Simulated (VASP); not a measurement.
# K(110): what the settings do to the work function, part 3 of 4

How far does the level below the vacuum of K(110) depend on the numerical settings, and how far on the functional?

VASP 6.6.1, plane waves and PAW; the level of theory is named at each step.

So far. Step 5 (Another mesh, mesh points along a 9, k-mesh 9×9×1): Against the base run its depth below the vacuum changes by +0.00 eV and the energy by -6.8 meV an atom. Step 9 (Another vacuum, vacuum width 24): Against the base run its depth below the vacuum changes by +0.00 eV and the energy by -0.0 meV an atom.

### Step 11. A lower cutoff, ENCUT 210

Level of this step: PBE; plane waves and PAW (K_pv) (VASP).

A lower cutoff is cheaper, and the test is whether a potential difference survives it better than the total energy.

The input, INCAR:

```
SYSTEM = K
PREC = Normal
ENCUT = 210
EDIFF = 1E-06
NELM = 120
ISMEAR = 1
SIGMA = 0.1
LREAL = .FALSE.
ALGO = Normal
GGA = PE
NBANDS = 31
LORBIT = 11
LWAVE = .FALSE.
LCHARG = .FALSE.
KPAR = 4
IDIPOL = 3
LDIPOL = .TRUE.
DIPOL = 0.5 0.5 0.5
LVHAR = .TRUE.
LVACPOTAV = .TRUE.
```

The input, POSCAR:

```
K
1.0
    3.6981684656     -2.6150000000      0.0000000000
    3.6981684656      2.6150000000      0.0000000000
    0.0000000000      0.0000000000     40.1890107936
K
7
Direct
    0.0000000000      0.0000000000      0.2239418145
    0.5000000000      0.5000000000      0.3159612097
    0.0000000000      0.0000000000      0.4079806048
    0.5000000000      0.5000000000      0.5000000000
    0.0000000000      0.0000000000      0.5920193952
    0.5000000000      0.5000000000      0.6840387903
    0.0000000000      0.0000000000      0.7760581855
```

The input, KPOINTS:

```
Automatic mesh
0
Gamma
6 6 1
0 0 0
```

PAW data sets: K_pv (PBE family, release 64).

The run is started by

```console
$ mpirun -np 4 vasp_std
```

What it wrote:

```text
[... set-up lines as in an earlier step ...]
 entering main loop
       N       E                     dE             d eps       ncg     rms          rms(c)
DAV:   1     0.783961221641E+02    0.78396E+02   -0.14518E+04  1126   0.575E+02
DAV:   2    -0.455405917996E+01   -0.82950E+02   -0.77776E+02   926   0.133E+02
DAV:   3    -0.698404569314E+01   -0.24300E+01   -0.23881E+01  1015   0.215E+01
DAV:   4    -0.705668093743E+01   -0.72635E-01   -0.72532E-01  1040   0.331E+00
[...]
DAV:  22    -0.689602090781E+01   -0.42649E-05   -0.16538E-07   494   0.101E-03    0.311E-04
DAV:  23    -0.689602263643E+01   -0.17286E-05   -0.94467E-08   473   0.672E-04    0.121E-04
DAV:  24    -0.689602297954E+01   -0.34311E-06   -0.19783E-08   473   0.397E-04
 [... a notice as in an earlier step ...]

   1 F= -.68960230E+01 E0= -.68956283E+01  d E =-.118406E-02
```

It took 36 s on 4 MPI ranks of AMD EPYC 7R43, shared host; peak memory 0.77 GiB.

Parts of OUTCAR (step 11):

```text
  Total        0.3050854     -0.0368239      0.2467024      0.0000000      0.0000000      0.0000000
  in kB        0.6288345     -0.0759006      0.5084967      0.0000000      0.0000000      0.0000000
  external PRESSURE =       0.3538102 kB  Pullay stress =       0.0000000 kB

 POSITION                                       TOTAL-FORCE (eV/Angst)
 -----------------------------------------------------------------------------------
      0.00000      0.00000      9.00000        -0.000000     -0.000000     -0.019002
      3.69817      0.00000     12.69817        -0.000000     -0.000000      0.010166
      0.00000      0.00000     16.39634         0.000000     -0.000000     -0.007114
      3.69817      0.00000     20.09451         0.000000      0.000000     -0.000000
      0.00000      0.00000     23.79267         0.000000     -0.000000      0.007114
      3.69817      0.00000     27.49084        -0.000000     -0.000000     -0.010166
      0.00000      0.00000     31.18901         0.000000     -0.000000      0.019002
 -----------------------------------------------------------------------------------
    total drift:                                0.000000      0.000000      0.000000

  FREE ENERGIE OF THE ION-ELECTRON SYSTEM (eV)
  ---------------------------------------------------
  free  energy   TOTEN  =        -6.8960229795 eV

  energy  without entropy=       -6.8948389166  energy(sigma->0) =       -6.89562829

[... 1 part as in an earlier step ...]

[... 2 further parts left out ...]
[key lines of the parts left out:]
E-fermi :  -1.5351
```

Numbers from this step:

```yaml
energy_at_zero_smearing: -6.896 eV
fermi_energy: -1.535 eV
vacuum_levels: 0.839, 0.839 eV
work_functions_of_the_upper_and_lower_face: 2.374, 2.374 eV
highest_filled_level_below_the_vacuum: 2.374 eV
```

Against the base run its depth below the vacuum changes by +0.00 eV and the energy by -0.1 meV an atom.

### Step 12. A lower cutoff, ENCUT 280

Edit INCAR of step 11 so:

```diff
@@ -2,3 +2,3 @@
 PREC = Normal
-ENCUT = 210
+ENCUT = 280
 EDIFF = 1E-06
```

POSCAR is that of step 11.

KPOINTS is that of step 11.

The run is started by

```console
$ mpirun -np 4 vasp_std
```

What it wrote:

```text
[... set-up lines as in an earlier step ...]
 entering main loop
       N       E                     dE             d eps       ncg     rms          rms(c)
DAV:   1     0.932443155564E+02    0.93244E+02   -0.15877E+04  1118   0.705E+02
DAV:   2    -0.411575630677E+01   -0.97360E+02   -0.92242E+02   925   0.153E+02
DAV:   3    -0.697185739049E+01   -0.28561E+01   -0.27254E+01  1014   0.236E+01
DAV:   4    -0.705623315396E+01   -0.84376E-01   -0.84208E-01  1055   0.371E+00
[...]
DAV:  22    -0.689641681470E+01   -0.47557E-05   -0.19423E-07   501   0.899E-04    0.299E-04
DAV:  23    -0.689641874659E+01   -0.19319E-05   -0.11037E-07   473   0.599E-04    0.123E-04
DAV:  24    -0.689641915775E+01   -0.41116E-06   -0.27831E-08   473   0.384E-04
 [... a notice as in an earlier step ...]

   1 F= -.68964192E+01 E0= -.68960239E+01  d E =-.118579E-02
```

Elapsed: 62 s, on 4 MPI ranks; peak memory 1.1 GiB; 4 min of CPU time.

OUTCAR, selected parts (step 12):

```text
  Total        0.3717068      0.0446590      0.3021114      0.0000000      0.0000000      0.0000000
  in kB        0.7661529      0.0920500      0.6227045      0.0000000      0.0000000      0.0000000
  external PRESSURE =       0.4936358 kB  Pullay stress =       0.0000000 kB

 POSITION                                       TOTAL-FORCE (eV/Angst)
 -----------------------------------------------------------------------------------
      0.00000      0.00000      9.00000        -0.000000      0.000000     -0.019837
      3.69817      0.00000     12.69817         0.000000      0.000000      0.009744
      0.00000      0.00000     16.39634        -0.000000      0.000000     -0.007336
      3.69817      0.00000     20.09451        -0.000000     -0.000000      0.000000
      0.00000      0.00000     23.79267         0.000000      0.000000      0.007336
      3.69817      0.00000     27.49084        -0.000000      0.000000     -0.009744
      0.00000      0.00000     31.18901        -0.000000      0.000000      0.019837
 -----------------------------------------------------------------------------------
    total drift:                                0.000000      0.000000      0.000000

  FREE ENERGIE OF THE ION-ELECTRON SYSTEM (eV)
  ---------------------------------------------------
  free  energy   TOTEN  =        -6.8964191577 eV

  energy  without entropy=       -6.8952333668  energy(sigma->0) =       -6.89602389

[... 1 part as in an earlier step ...]

[... 2 further parts left out ...]
[key lines of the parts left out:]
E-fermi :  -1.5353
```

Against the base run its depth below the vacuum changes by +0.00 eV and the energy by -0.1 meV an atom.

### Step 13. Another smearing width, SIGMA 0.02

The width trades sharpness at the Fermi level against the mesh needed.

Edit INCAR of step 12 so:

```diff
@@ -2,3 +2,3 @@
 PREC = Normal
-ENCUT = 280
+ENCUT = 350
 EDIFF = 1E-06
@@ -6,3 +6,3 @@
 ISMEAR = 1
-SIGMA = 0.1
+SIGMA = 0.02
 LREAL = .FALSE.
```

POSCAR is that of step 12.

KPOINTS is that of step 12.

The run is started by

```console
$ mpirun -np 4 vasp_std
```

What it wrote:

```text
[... set-up lines as in an earlier step ...]
 entering main loop
       N       E                     dE             d eps       ncg     rms          rms(c)
DAV:   1     0.106665754841E+03    0.10667E+03   -0.17020E+04  1118   0.830E+02
DAV:   2    -0.361424034448E+01   -0.11028E+03   -0.10526E+03   911   0.172E+02
DAV:   3    -0.696066708634E+01   -0.33464E+01   -0.31930E+01  1015   0.254E+01
DAV:   4    -0.705654244257E+01   -0.95875E-01   -0.95602E-01  1001   0.393E+00
[...]
DAV:  22    -0.689384636585E+01   -0.24609E-05   -0.15481E-07   480   0.129E-03    0.384E-04
DAV:  23    -0.689384940692E+01   -0.30411E-05   -0.16001E-07   494   0.159E-03    0.211E-04
DAV:  24    -0.689384998168E+01   -0.57475E-06   -0.25487E-08   487   0.395E-04
 [... a notice as in an earlier step ...]

   1 F= -.68938500E+01 E0= -.68934919E+01  d E =-.107420E-02
```

Run time: 83 s. Hardware: 4 MPI ranks; peak memory 1.5 GiB.

From OUTCAR (step 13):

```text
  Total        0.4840980     -0.0373215      0.2898453      0.0000000      0.0000000      0.0000000
  in kB        0.9978107     -0.0769262      0.5974219      0.0000000      0.0000000      0.0000000
  external PRESSURE =       0.5061021 kB  Pullay stress =       0.0000000 kB

 POSITION                                       TOTAL-FORCE (eV/Angst)
 -----------------------------------------------------------------------------------
      0.00000      0.00000      9.00000         0.000000     -0.000000     -0.018153
      3.69817      0.00000     12.69817        -0.000000     -0.000000      0.011327
      0.00000      0.00000     16.39634         0.000000     -0.000000     -0.007244
      3.69817      0.00000     20.09451         0.000000      0.000000      0.000000
      0.00000      0.00000     23.79267         0.000000     -0.000000      0.007244
      3.69817      0.00000     27.49084        -0.000000     -0.000000     -0.011327
      0.00000      0.00000     31.18901         0.000000     -0.000000      0.018153
 -----------------------------------------------------------------------------------
    total drift:                                0.000000      0.000000      0.000000

  FREE ENERGIE OF THE ION-ELECTRON SYSTEM (eV)
  ---------------------------------------------------
  free  energy   TOTEN  =        -6.8938499817 eV

  energy  without entropy=       -6.8927757825  energy(sigma->0) =       -6.89349192

[... 2 parts as in an earlier step ...]

[... 1 further part left out ...]
[key lines of the parts left out:]
E-fermi :  -1.5403
```

This step gave:

| Property | Result |
| --- | --- |
| free energy (TOTEN) | -6.894 eV |
| energy at zero smearing | -6.893 eV |
| Fermi energy | -1.540 eV |
| work functions of the upper and lower face | 2.379, 2.379 eV |
| highest filled level below the vacuum | 2.379 eV |

Against the base run its depth below the vacuum changes by +0.01 eV and the energy by +0.2 meV an atom.

### Step 14. Another smearing width, SIGMA 0.4

Edit INCAR of step 13 so:

```diff
@@ -6,3 +6,3 @@
 ISMEAR = 1
-SIGMA = 0.02
+SIGMA = 0.4
 LREAL = .FALSE.
```

POSCAR is that of step 13.

KPOINTS is that of step 13.

The run is started by

```console
$ mpirun -np 4 vasp_std
```

What it wrote:

```text
[... set-up lines as in an earlier step ...]
 entering main loop
       N       E                     dE             d eps       ncg     rms          rms(c)
DAV:   1     0.106649797341E+03    0.10665E+03   -0.17020E+04  1118   0.830E+02
DAV:   2    -0.360188369931E+01   -0.11025E+03   -0.10531E+03   911   0.172E+02
DAV:   3    -0.697341630532E+01   -0.33715E+01   -0.32175E+01  1015   0.254E+01
DAV:   4    -0.706943021784E+01   -0.96014E-01   -0.95740E-01  1001   0.393E+00
[...]
DAV:  21    -0.690759512160E+01   -0.24729E-05   -0.67218E-08   494   0.982E-04    0.225E-04
DAV:  22    -0.690759927485E+01   -0.41532E-05   -0.28219E-07   494   0.814E-04    0.123E-04
DAV:  23    -0.690759963905E+01   -0.36421E-06   -0.13911E-08   501   0.262E-04
 [... a notice as in an earlier step ...]

   1 F= -.69075996E+01 E0= -.68998611E+01  d E =-.232156E-01
```

Run time: 86 s. Hardware: 4 MPI ranks; peak memory 1.5 GiB.

Parts of OUTCAR (step 14):

```text
  Total        0.3806085      0.1360543      0.2409911      0.0000000      0.0000000      0.0000000
  in kB        0.7845008      0.2804317      0.4967248      0.0000000      0.0000000      0.0000000
  external PRESSURE =       0.5205524 kB  Pullay stress =       0.0000000 kB

 POSITION                                       TOTAL-FORCE (eV/Angst)
 -----------------------------------------------------------------------------------
      0.00000      0.00000      9.00000        -0.000000     -0.000000     -0.007576
      3.69817      0.00000     12.69817        -0.000000     -0.000000     -0.003230
      0.00000      0.00000     16.39634         0.000000     -0.000000     -0.003360
      3.69817      0.00000     20.09451        -0.000000      0.000000      0.000000
      0.00000      0.00000     23.79267        -0.000000     -0.000000      0.003360
      3.69817      0.00000     27.49084         0.000000     -0.000000      0.003230
      0.00000      0.00000     31.18901        -0.000000     -0.000000      0.007576
 -----------------------------------------------------------------------------------
    total drift:                                0.000000      0.000000      0.000000

  FREE ENERGIE OF THE ION-ELECTRON SYSTEM (eV)
  ---------------------------------------------------
  free  energy   TOTEN  =        -6.9075996391 eV

  energy  without entropy=       -6.8843839930  energy(sigma->0) =       -6.89986109

[... 2 parts as in an earlier step ...]

[... 1 further part left out ...]
[key lines of the parts left out:]
E-fermi :  -1.5379
```

Numbers from this step:

- electronic cycles: 23
- free energy (TOTEN): -6.908 eV
- energy at zero smearing: -6.900 eV
- Fermi energy: -1.538 eV
- vacuum levels: 0.831, 0.831 eV
- work functions of the upper and lower face: 2.369, 2.369 eV
- highest filled level below the vacuum: 2.369 eV

Against the base run its depth below the vacuum changes by -0.00 eV and the energy by -0.7 meV an atom.

### Step 15. All levels side by side

Times are for 4 MPI ranks of AMD EPYC 7R43, shared host. Results by setting:

```csv
no.,run,electronic cycles,cutoff used less the lowest (eV),free energy (TOTEN) (eV),pressure (GPa),highest filled level below the vacuum (eV),time,memory (GiB)
1,base run,24,140,-6.896,0.05110,2.373,91 s,1.5
2,series over the cutoff,24,0,-6.896,0.03538,2.374,36 s,0.77
3,series over the cutoff,24,70,-6.896,0.04936,2.374,62 s,1.1
4,series over the smearing,24,140,-6.894,0.05061,2.379,83 s,1.5
5,series over the smearing,23,140,-6.908,0.05206,2.369,86 s,1.5
```

### Step 16. Another level, functional LDA, disp none

This step: LDA; plane waves and PAW (K_pv) (VASP 6.6.1).

Beside the numerical settings stands the choice of exchange and correlation.

Edit INCAR of step 14 so:

```diff
@@ -6,6 +6,6 @@
 ISMEAR = 1
-SIGMA = 0.4
+SIGMA = 0.1
 LREAL = .FALSE.
 ALGO = Normal
-GGA = PE
+GGA = CA
 NBANDS = 31
```

POSCAR is that of step 14.

KPOINTS is that of step 14.

The run is started by

```console
$ mpirun -np 4 vasp_std
```

What it wrote:

```text
[banner, memory and clock lines left out]
running    4 mpi-ranks, on    1 nodes
 distrk:  each k-point on    1 cores,    4 groups
 distr:  one band on    1 cores,    1 groups

 POSCAR found type information on POSCAR K
 POSCAR found :  1 types and       7 ions
|                                                                             |
|               ----> ADVICE to this user running VASP <----                  |
|                                                                             |
|     You enforced a specific xc type in the INCAR file but a different       |
|     [... a line on the potential file left out ...]
|     I HOPE YOU KNOW WHAT YOU ARE DOING!                                     |
|                                                                             |

 LDA part: xc-table for (Slater(with rela. corr.)+CA(PZ))
 , standard interpolation
 POSCAR, INCAR and KPOINTS ok, starting setup
 FFT: planning ... GRIDC
 FFT: planning ... GRID_SOFT
 FFT: planning ... GRID
 WAVECAR not read
 entering main loop
       N       E                     dE             d eps       ncg     rms          rms(c)
DAV:   1     0.106925415154E+03    0.10693E+03   -0.16937E+04  1118   0.830E+02
DAV:   2    -0.463136055064E+01   -0.11156E+03   -0.10650E+03   911   0.172E+02
DAV:   3    -0.797227472468E+01   -0.33409E+01   -0.31921E+01  1015   0.255E+01
DAV:   4    -0.807250921486E+01   -0.10023E+00   -0.99862E-01  1009   0.397E+00
DAV:   5    -0.807796992400E+01   -0.54607E-02   -0.54596E-02  1095   0.690E-01    0.340E+00
DAV:   6    -0.832346926970E+01   -0.24550E+00   -0.49854E+00   998   0.706E+00    0.285E+00
DAV:   7    -0.804108322964E+01    0.28239E+00   -0.57680E+00  1056   0.235E+00    0.220E+00
DAV:   8    -0.785478895714E+01    0.18629E+00   -0.78971E-01  1015   0.190E+00    0.494E-01
DAV:   9    -0.785358538443E+01    0.12036E-02   -0.26067E-02  1012   0.504E-01    0.292E-01
DAV:  10    -0.785050226934E+01    0.30831E-02   -0.21905E-02  1015   0.550E-01    0.105E-01
DAV:  11    -0.785030297425E+01    0.19930E-03   -0.49530E-03   982   0.205E-01    0.460E-02
DAV:  12    -0.785041352655E+01   -0.11055E-03   -0.11879E-03   927   0.102E-01    0.331E-02
DAV:  13    -0.785050743751E+01   -0.93911E-04   -0.54708E-04   989   0.645E-02    0.171E-02
DAV:  14    -0.785064888374E+01   -0.14145E-03   -0.97430E-05   943   0.341E-02    0.121E-02
DAV:  15    -0.785091599933E+01   -0.26712E-03   -0.13514E-04   876   0.274E-02    0.100E-02
DAV:  16    -0.785096869359E+01   -0.52694E-04   -0.19640E-05   777   0.124E-02    0.499E-03
DAV:  17    -0.785102905937E+01   -0.60366E-04   -0.31084E-05   730   0.154E-02    0.363E-03
DAV:  18    -0.785103951849E+01   -0.10459E-04   -0.18022E-06   664   0.536E-03    0.146E-03
DAV:  19    -0.785105596528E+01   -0.16447E-04   -0.43971E-06   640   0.368E-03    0.952E-04
DAV:  20    -0.785106493382E+01   -0.89685E-05   -0.46926E-07   543   0.151E-03    0.531E-04
DAV:  21    -0.785107544434E+01   -0.10511E-04   -0.10476E-06   508   0.175E-03    0.629E-04
DAV:  22    -0.785108050641E+01   -0.50621E-05   -0.26524E-07   494   0.143E-03    0.243E-04
DAV:  23    -0.785108180727E+01   -0.13009E-05   -0.58839E-08   480   0.498E-04    0.151E-04
DAV:  24    -0.785108228643E+01   -0.47916E-06   -0.27616E-08   473   0.357E-04
 [... a notice as in an earlier step ...]

   1 F= -.78510823E+01 E0= -.78507481E+01  d E =-.100266E-02
```

It took 76 s on 4 MPI ranks; peak memory 1.2 GiB; 5 min of CPU time.

Parts of OUTCAR (step 16):

```text
   NELECT =      49.0000    total number of electrons

 E-fermi :  -1.7126

 k-point     1 :       0.0000    0.0000    0.0000
  band No.  band energies     occupation
    ...
     24      -3.5078      2.00000
     25      -3.1593      2.00000
     26      -2.7281      2.00000
     27      -2.2472      2.00000
     28      -1.7294      1.27977
     29      -1.0162     -0.00000
     30      -0.6751     -0.00000
     31      -0.1890     -0.00000

  Total       -1.2243617     -1.5386431     -1.0485791      0.0000000      0.0000000      0.0000000
  in kB       -2.5236239     -3.1714129     -2.1613051      0.0000000      0.0000000      0.0000000
  external PRESSURE =      -2.6187806 kB  Pullay stress =       0.0000000 kB

 POSITION                                       TOTAL-FORCE (eV/Angst)
 -----------------------------------------------------------------------------------
      0.00000      0.00000      9.00000        -0.000000     -0.000000      0.040844
      3.69817      0.00000     12.69817         0.000000     -0.000000      0.013897
      0.00000      0.00000     16.39634        -0.000000     -0.000000     -0.008603
      3.69817      0.00000     20.09451        -0.000000      0.000000      0.000000
      0.00000      0.00000     23.79267        -0.000000     -0.000000      0.008603
      3.69817      0.00000     27.49084         0.000000     -0.000000     -0.013897
      0.00000      0.00000     31.18901        -0.000000     -0.000000     -0.040844
 -----------------------------------------------------------------------------------
    total drift:                                0.000000      0.000000      0.000000

  FREE ENERGIE OF THE ION-ELECTRON SYSTEM (eV)
  ---------------------------------------------------
  free  energy   TOTEN  =        -7.8510822864 eV

  energy  without entropy=       -7.8500796220  energy(sigma->0) =       -7.85074806

 vacuum level on the upper side and lower side of the slab         0.795         0.795

[... 9 parts as in an earlier step ...]

[... 9 further parts left out ...]
```

The PAW data sets were made with PBE, though LDA sets exist; this is a small mismatch.

Numbers from this step:

- electronic cycles: 24
- free energy (TOTEN): -7.851 eV
- energy at zero smearing: -7.851 eV
- Fermi energy: -1.713 eV
- vacuum levels: 0.795, 0.795 eV
- work functions of the upper and lower face: 2.508, 2.508 eV
- highest filled level below the vacuum: 2.508 eV

Against the base run its depth below the vacuum changes by +0.13 eV.

[end of part 3 of 4]

[Lines on the potential files, build, host, timing and source positions are cut from VASP's logs without a mark.]

[Logs are printed without paths, hosts, clocks, repeated set-up lines and the standing remarks that a program may print on its own settings, such as how far it seeks lower states.]

[Hosts, paths, dates, database ids (printed as entryN), source tags and the programs' standing remarks are cut or masked in the printed files.]

[Runs that stopped without an error message from VASP are left out.]

[In band tables of VASP the shares of atoms and orbitals are scaled to a sum of 1 inside the atoms' spheres.]
